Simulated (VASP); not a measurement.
VASP runs on Zn (hcp) share one base input (PBE GGA, plane waves, VASP's PBE PAW potentials (set 64)) and change the settings named in each case.

### KPOINTS
```
K-points
0
Gamma
14 14 6
```

**POSCAR**
```
Zn
1
    1.3300000000    -2.3036280000     0.0000000000
    1.3300000000     2.3036280000     0.0000000000
    0.0000000000     0.0000000000     4.9500000000
Zn
2
Direct
  0.3333330000   0.6666670000   0.2500000000
  0.6666670000   0.3333330000   0.7500000000
```

**INCAR**
```
# general
SYSTEM =Zn
PREC   =Accurate
ENCUT  =550
LREAL  =.FALSE.
LASPH  =.TRUE.

# electronic loop
EDIFF  =1E-7
NELM   =100
ALGO   =Normal
LMAXMIX=4

# smearing
ISMEAR =1
SIGMA  =0.1

# functional
GGA    =PE

# ions
ISIF   =2

# output
LWAVE  =.FALSE.
LCHARG =.FALSE.
```

POTCAR, in this order: Zn (PBE.64 set). Program: vasp_std.

| change | electronic steps |
|---|---|
| base run | 13 |
| NBANDS = 13, NEDOS = 601 | 13 |
| NBANDS = 14, NEDOS = 601 | 13 |
| NBANDS = 16, NEDOS = 601 | 13 |
| NBANDS = 20, NEDOS = 601 | 13 |
| NBANDS = 28, NEDOS = 601 | 13 |
| NBANDS = 44, NEDOS = 601 | 13 |
| NBANDS = 76, NEDOS = 601 | 12 |
| NBANDS = 140, NEDOS = 601 | 12 |

The compound is Zn in the hcp structure. The cell was not relaxed at this level.
